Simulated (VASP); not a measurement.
Calculation: PBEsol GGA, VASP's PBE PAW potentials (set 64) (plane waves; VASP). For the alloy's cell: Run with 400 eV cut-off, 6×6×6 Γ-centred mesh, tetrahedra with Blöchl corrections, potentials In_d Sb As.

```json
[
 {"end member": "InAs (zinc blende)", "E (eV/atom)": "-4.2451", "V (Å³/atom)": "28.24", "gap (eV)": "0.00"},
 {"end member": "InSb (zinc blende)", "E (eV/atom)": "-3.8500", "V (Å³/atom)": "34.62", "gap (eV)": "0.00"}
]
```

An ordered cell with a fraction 0.50 of the second end member relaxes to

```xyz
8
Lattice="6.3007 0.0000 0.0000 0.0000 6.3007 0.0000 0.0000 0.0000 6.3129" Properties=species:S:1:pos:R:3 pbc="T T T"
In     6.3007     0.0000     6.2086
In     3.1504     3.1504     6.2086
In     3.1504     0.0000     3.2607
In     6.3007     3.1504     3.2607
Sb     1.5752     1.5752     1.5782
Sb     4.7256     4.7256     1.5782
As     4.7256     1.5752     4.7347
As     1.5752     4.7256     4.7347
```

Unless said otherwise, spin-orbit coupling is left out, though it shifts the bands of the heavy elements here.

**Question.** Estimate the mixing energy, the deviation from a linear volume and the gap.

**Answer.** Its energy is -4.0261 eV/atom, so the mixing energy is 21 meV/atom. The volume of 31.33 Å³/atom lies -0.3 % from the linear mean. The cell is without a gap at this level.
